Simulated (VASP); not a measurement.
# ZrZn (P1) in VASP: a series of runs, part 2 of 2

VASP 6.6.1. Earlier steps stand in the parts before.

## (5) Molecular dynamics, PBE

INCAR reads:

```
SYSTEM = ZrZn
PREC     = Accurate       ! precision mode
ENCUT    = 520            ! plane-wave cutoff, eV
EDIFF    = 1E-5           ! SCF threshold, eV
ISMEAR   = 0              ! smearing method
SIGMA    = 0.1            ! smearing width, eV
LREAL    = .FALSE.        ! projectors in reciprocal space
LASPH    = .TRUE.         ! aspherical terms in the spheres
NELM     = 100            ! most SCF steps
ALGO     = Fast           ! electronic algorithm
ISIF     = 2              ! what is computed and relaxed
LWAVE    = .FALSE.        ! write WAVECAR
LCHARG   = .FALSE.        ! write CHGCAR
GGA      = PE             ! functional
NBANDS   = 58             ! bands
IBRION   = 0              ! ionic algorithm
NSW      = 20             ! ionic steps
POTIM    = 1.0            ! step
TEBEG    = 300.0        
TEEND    = 300.0        
ISYM     = 0            
NELMIN   = 4            
RANDOM_SEED= 797248 0 0   
MDALGO   = 1            
ANDERSEN_PROB= 0.0
```

KPOINTS reads:

```
Automatic mesh
0
G
  2 2 5
  0 0 0
```

POSCAR reads:

```
ZrZn
1.0
    6.6505080000      0.0866660000     -0.2375250000
    0.0866660000      6.7619230000     -0.0037500000
   -0.1187620000     -0.0018750000      3.3508290000
Zn Zr
4 4
Direct
    0.0118630000      0.9451440000      0.0834590000
    0.0288030000      0.5698640000      0.1075970000
    0.4761420000      0.9993080000      0.0112220000
    0.5249930000      0.5044370000      0.0930050000
    0.2344830000      0.2076000000      0.4180970000
    0.2314720000      0.7515930000      0.5750160000
    0.7665940000      0.2785720000      0.4779360000
    0.7282280000      0.7166360000      0.4627260000
```

Potentials or basis: VASP PAW PBE potentials, release 64 (Zn, Zr_sv).

Run with:

```console
> cat potpaw_PBE.64/Zn/POTCAR potpaw_PBE.64/Zr_sv/POTCAR > POTCAR
> mpirun -np 1 vasp_std > vasp.out
```

OUTCAR:

```text
SYSTEM = ZrZn
   PREC = Accurate
   ENCUT = 520
   EDIFF = 1E-5
   ISMEAR = 0
   LREAL = .FALSE.
   LASPH = .TRUE.
   NELM = 100
   ISIF = 2
   GGA = PE
   IBRION = 0
   NSW = 20
   POTIM = 1.0
   TEBEG = 300.0
   ISYM = 0
   NELMIN = 4

 ion  position               nearest neighbor table
   1  0.012  0.945  0.083-   6 2.48   2 2.54   5 2.55   6 2.65   8 2.84   7 3.10   8 3.14   5 3.31
                             7 3.35
   2  0.029  0.570  0.108-   6 2.36   1 2.54   8 2.58   6 2.64   5 2.93   8 2.99   7 2.99   7 3.32

   3  0.476  0.999  0.011-   5 2.57   6 2.72   5 2.82   8 2.87   7 3.08   6 3.10   8 3.18   7 3.35

   4  0.525  0.504  0.093-   8 2.30   7 2.48   8 2.98   6 3.00   5 3.08   6 3.08   7 3.08
   5  0.234  0.208  0.418-   1 2.55   3 2.57   3 2.82   2 2.93   4 3.08   6 3.13   7 3.16   1 3.31
                             7 3.58   6 3.72
   6  0.231  0.752  0.575-   2 2.36   1 2.48   2 2.64   1 2.65   3 2.72   4 3.00   4 3.08   3 3.10
[... 311 lines left out ...]
 number of electron      95.9999946 magnetization

------------------------ aborting loop because EDIFF is reached ----------------------------------------
[... 99 lines left out ...]
--------------------------------------- Ionic step       20  -------------------------------------------

 number of electron      95.9999978 magnetization

 Free energy of the ion-electron system (eV)
  ---------------------------------------------------
  ext. energy  EPLUGINS =         0.00000000
  ---------------------------------------------------
  free energy    TOTEN  =       -38.18089030 eV

  energy without entropy =      -38.15516007  energy(sigma->0) =      -38.16802518

 E-fermi :   6.6880     XC(G=0): -11.3327

 val. band max:        6.6855109501   @ k =   0.0000   0.0000   0.4000
 cond. band min:       6.7244566897   @ k =   0.0000   0.0000   0.0000
 fundamental gap:      0.0389457396
 Fermi energy:         6.6880343988

 k-point     1 :       0.0000    0.0000    0.0000
  band No.  band energies     occupation
      1     -42.3781      2.00000
      2     -42.2073      2.00000
      3     -42.1177      2.00000
      4     -42.0101      2.00000
      5     -20.5858      2.00000
      6     -20.5499      2.00000
[... 762 lines left out ...]
  ENERGY OF THE ELECTRON-ION-THERMOSTAT SYSTEM (eV)
  ---------------------------------------------------
% ion-electron   TOTEN  =       -38.180890  see above
  kinetic energy EKIN   =         1.896165
  kin. lattice  EKIN_LAT=         0.000000  (temperature 2095.61 K)
  nose potential ES     =         0.000000
  nose kinetic   EPS    =         0.000000
  ---------------------------------------------------
  total energy   ETOTAL =       -36.284726 eV
```

OSZICAR:

```text
N       E                     dE             d eps       ncg     rms          rms(c)
DAV:   1     0.120867020429E+04    0.12087E+04   -0.44345E+04  1392   0.211E+03
DAV:   2     0.139573249964E+03   -0.10691E+04   -0.10352E+04  1456   0.571E+02
DAV:   3    -0.243850099370E+02   -0.16396E+03   -0.15759E+03  1710   0.215E+02
[... 134 lines left out ...]
       N       E                     dE             d eps       ncg     rms          rms(c)
DAV:   1    -0.381806335294E+02   -0.13182E+00   -0.10769E-02  2278   0.288E+00    0.114E-02
RMM:   2    -0.381808782078E+02   -0.24468E-03   -0.24764E-03  1741   0.194E-01    0.110E-02
RMM:   3    -0.381808865223E+02   -0.83145E-05   -0.13471E-04  1717   0.517E-02    0.568E-03
RMM:   4    -0.381808903026E+02   -0.37803E-05   -0.40363E-05  1156   0.248E-02
     20 T=  2096. E= -.36284726E+02 F= -.38180890E+02 E0= -.38168025E+02  EK= 0.18962E+01 SP= 0.00E+00 SK= 0.00E+00
```

CONTCAR:

```text
ZrZn
   1.00000000000000
     6.6505080000000003    0.0866660000000000   -0.2375250000000000
     0.0866660000000000    6.7619230000000003   -0.0037500000000000
    -0.1187620000000000   -0.0018750000000000    3.3508290000000001
  Zn              Zr
     4     4
Direct
     0.0141953280884099    0.9475825188117837    0.0506017812139106
     0.0221007168637465    0.5630389611114378    0.0912827152799041
     0.4757652959202448    0.9939563877415768    0.0195726138381896
     0.5102490481018566    0.5042271982962977    0.0685254794192928
     0.2315433606898481    0.2128481527518460    0.4261169124355679
     0.2398455123997068    0.7494512734122024    0.5891190038671101
     0.7738934420182029    0.2715385113173361    0.4812560980669396
     0.7294656909320246    0.7276938110804408    0.4840907755339435

 -0.26179879E-02  0.30139339E-02 -0.73299090E-02
 -0.35660976E-02 -0.69891724E-02 -0.52068629E-02
  0.22671704E-02 -0.16795803E-02  0.10539267E-02
 -0.87606473E-02 -0.20249496E-02 -0.71748657E-02
 -0.69846822E-03  0.43663801E-02  0.25357240E-02
  0.62350071E-02 -0.14978919E-02  0.31275367E-02
  0.30079401E-02 -0.46808429E-02  0.17493450E-02
  0.54288631E-03  0.73172664E-02  0.59613717E-02

           1
   1.00000000000000
  0.10000000E+01  0.00000000E+00  0.00000000E+00  0.00000000E+00
  0.13756192E-01  0.94803325E+00  0.48383666E-01
  0.21549418E-01  0.56201198E+00  0.89688584E-01
  0.47611555E+00  0.99370360E+00  0.19911686E-01
  0.50889549E+00  0.50394446E+00  0.66287994E-01
  0.23144330E+00  0.21349537E+00  0.42686729E+00
  0.24080396E+00  0.74921775E+00  0.59012004E+00
[... 16 lines left out ...]
  0.00000000E+00  0.00000000E+00  0.00000000E+00
  0.00000000E+00  0.00000000E+00  0.00000000E+00
```

Run time: 7.5 min. Hardware: 1 thread of AMD EPYC 9R45 (Zen 5), shared host; peak memory 0.37 GiB.

Step by step:
```csv
step,potential energy change (eV),largest force (eV/Å),pressure (GPa),volume (Å³),temperature (K)
1,0.0000,5.1457,10.79,150.47,286
2,0.0138,5.1698,10.84,150.47,271
3,0.0124,5.1578,10.77,150.47,272
4,-0.0042,5.1116,10.86,150.47,290
5,-0.0356,5.0542,10.74,150.47,325
6,-0.0813,4.9748,10.67,150.47,376
7,-0.1405,4.8845,10.43,150.47,441
8,-0.2123,4.7749,10.31,150.47,520
9,-0.2958,4.6538,9.98,150.47,612
10,-0.3898,4.5198,9.81,150.47,716
11,-0.4932,4.3760,9.45,150.47,830
12,-0.6046,4.2218,9.20,150.47,954
13,-0.7229,4.0603,8.79,150.47,1084
14,-0.8466,3.8938,8.51,150.47,1221
15,-0.9747,3.7215,8.06,150.47,1363
16,-1.1058,3.5439,7.75,150.47,1507
17,-1.2388,3.3639,7.31,150.47,1654
18,-1.3725,3.1832,6.97,150.47,1802
19,-1.5059,3.0479,6.51,150.47,1950
20,-1.6379,2.9192,6.17,150.47,2096
```

Caveat: the k points lie up to 0.47 Å⁻¹ apart.

## (6) Overview

```tsv
task	cell	gap on the mesh (eV)	pressure (GPa)	largest force (eV/Å)
single point	as given, atomic positions A	none	10.4	5.01
single point	as given, atomic positions B	none	8.2	4.15
single point	as given, atomic positions C	none	5.7	3.23
molecular dynamics	as given, atomic positions D	-	-	-
```

Alike in all rows: level PBE; potentials or basis VASP PAW PBE potentials, release 64 (Zn, Zr_sv); no spin polarisation; k mesh 2 × 2 × 5; cutoff (eV) 520; smearing gaussian 0.1 eV.

Caveats: all runs use coarse meshes; forces of over 1 eV/Å act on the atoms, so gaps and moduli don't describe the material at rest (at least some runs).

Absolute energies hang on the potentials; compare differences alone.

The gap in the log of VASP goes by the Fermi energy; the results here count the filled bands.